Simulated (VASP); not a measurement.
Write the native input for VASP 6.6.1 that does the following.

| Quantity | Value |
| --- | --- |
| Task | single point |
| Functional | LDA |
| Potentials or basis | VASP PAW LDA potentials, release 64 (V_sv, Se) |
| Cutoff | 520 eV |
| k mesh | 5 × 5 × 5 |
| Occupations | gaussian, width 0.05 eV |
| Spin | collinear spin, ferromagnetic start |
| Starting moments | [2.0, 0.0] μB |
| Fixed moment | 0 μB |
| Hubbard terms | V d U = 7 eV |
| Further INCAR settings | ALGO = Normal; EDIFF = 1e-06 |

The structure of VSe lies in POSCAR:

```
VSe
1.0
    0.0000000000      3.0265211600      3.0265211600
    3.0265211600      0.0000000000      3.0265211600
    3.0265211600      3.0265211600      0.0000000000
V Se
1 1
Direct
    0.0000000000      0.0000000000      0.0000000000
    0.2500000000      0.2500000000      0.2500000000
```

The cell comes from a database or a generator and needn't be the stable form of this composition.

One way to write it, as run:

INCAR

```
SYSTEM = VSe
ALGO = Normal
EDIFF = 1E-6
ENCUT = 520
ISIF = 2
ISMEAR = 0
ISPIN = 2
LASPH = .True.
LCHARG = .False.
LDAU = .True.
LDAUJ = 0 0
LDAUL = 2 -1
LDAUPRINT = 1
LDAUTYPE = 2
LDAUU = 7 0
LMAXMIX = 4
LORBIT = 11
LREAL = .False.
LWAVE = .False.
MAGMOM = 2 0
NELM = 120
NUPDOWN = 0
PREC = Accurate
SIGMA = 0.05
```

KPOINTS

```
k-points
0
Gamma
  5 5 5
  0 0 0
```

Potentials or basis: VASP PAW LDA potentials, release 64 (V_sv, Se).

Command:

```sh
$ cat potpaw_LDA.64/V_sv/POTCAR potpaw_LDA.64/Se/POTCAR > POTCAR
$ mpirun -np 1 vasp_std > vasp.out
```

Results of the run:

```json
{"Pressure": "-6.9 GPa", "Net moment": "0.00 μB per cell", "Site moments": "V +0.06; Se +0.05 μB", "Valence electrons inside the program's atomic spheres": "V 11.25; Se 3.88"}
```

Caveat: the moment is held away from its start; the total moment is fixed, so each spin has its own Fermi level.

It took 17 s on 1 thread of Intel(R) Xeon(R) Platinum 8375C CPU @ 2.90GHz (Ice Lake) (shared host), peak memory 0.16 GiB.
